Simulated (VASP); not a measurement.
The cell holds one CdS (wurtzite) (1 0 -1 0) slab, with vacuum along c, ions free to move until forces fall under 0.03 eV/Å, no reconstruction beyond this cell, dipole correction on. Ionisation potential and electron affinity count from the cell's own band edges, surface states included.

Here is the system:

```
CdS
1.0
    6.82974     0.00000     0.00000
    0.00000     4.20516     0.00000
    0.00000     0.00000    26.16139
Cd S
6 6
Direct
  0.04534   0.00000   0.64021
  0.48457   0.50000   0.62180
  0.98584   0.50000   0.51905
  0.48584   0.00000   0.48095
  0.98457   0.00000   0.37820
  0.54534   0.50000   0.35979
  0.38406   0.00000   0.66922
  0.86727   0.50000   0.61377
  0.36391   0.50000   0.52622
  0.86391   0.00000   0.47378
  0.36727   0.00000   0.38623
  0.88406   0.50000   0.33078
```

Computed with PBE GGA, VASP's PBE PAW potentials (set 64) (plane waves; VASP). Numerical set-up: 400 eV cut-off, 3×5×1 Γ-centred mesh, Gaussian smearing of 0.050 eV, potentials Cd S.

Slab and bulk use different k-meshes, so the surface energy is good to a few per cent at best.

Problem. Predict its surface energy, ionisation potential, electron affinity, band gap (on the k-mesh).

Solution. 
```yaml
surface_energy: 0.32 J/m²
ionisation_potential: 5.94 eV
electron_affinity: 4.48 eV
band gap (on the k-mesh): 1.45 eV
```

The cell is a thin slab with vacuum, built from CdS (wurtzite): (100) face.
